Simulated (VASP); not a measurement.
OSZICAR of a VASP run on TiN (rock salt):

### OSZICAR
```
       N       E                     dE             d eps       ncg     rms          rms(c)
DAV:   1     0.144091247961E+03    0.14409E+03   -0.89235E+03  3960   0.169E+03
DAV:   2    -0.115592109928E+02   -0.15565E+03   -0.14922E+03  4204   0.420E+02
DAV:   3    -0.241246915035E+02   -0.12565E+02   -0.12326E+02  4820   0.118E+02
DAV:   4    -0.247526521144E+02   -0.62796E+00   -0.62598E+00  5516   0.251E+01
DAV:   5    -0.247715136345E+02   -0.18862E-01   -0.18862E-01  5036   0.380E+00    0.189E+01
DAV:   6    -0.199118977118E+02    0.48596E+01   -0.31127E+01  4836   0.718E+01    0.669E+00
DAV:   7    -0.196532609139E+02    0.25864E+00   -0.32191E+00  4600   0.233E+01    0.504E+00
DAV:   8    -0.197014182594E+02   -0.48157E-01   -0.91264E-01  4272   0.140E+01    0.333E+00
DAV:   9    -0.196317542995E+02    0.69664E-01   -0.18338E-01  4252   0.675E+00    0.111E+00
DAV:  10    -0.196279312795E+02    0.38230E-02   -0.65699E-02  4312   0.387E+00    0.499E-01
DAV:  11    -0.196266406277E+02    0.12907E-02   -0.63236E-03  4600   0.115E+00    0.130E-01
DAV:  12    -0.196265465923E+02    0.94035E-04   -0.88753E-04  5220   0.477E-01    0.356E-02
DAV:  13    -0.196265429040E+02    0.36883E-05   -0.11630E-04  4960   0.159E-01    0.116E-02
DAV:  14    -0.196265424102E+02    0.49373E-06   -0.49831E-06  4672   0.294E-02    0.225E-03
DAV:  15    -0.196265422466E+02    0.16365E-06   -0.65524E-07  4972   0.106E-02    0.130E-03
DAV:  16    -0.196265422620E+02   -0.15433E-07   -0.48293E-08  2168   0.263E-03
   1 F= -.20280929E+02 E0= -.20280929E+02  d E =0.000000E+00
```

Task: Which electronic solver shows in the log?

Result: It is blocked Davidson (ALGO = Normal, or the opening steps of other solvers). The INCAR had ALGO = Normal.

Task: Can the final energy be trusted as converged?

Result: The calculation finished and met its thresholds. It stopped with EDIFF = 1E-7, NELM = 100 (PBE GGA with D4 dispersion, plane waves, VASP's PBE PAW potentials (set 64)).

The compound is TiN in the rock salt structure. It was relaxed first. The electron count is odd and the run is not spin-polarised, which forces a metal.
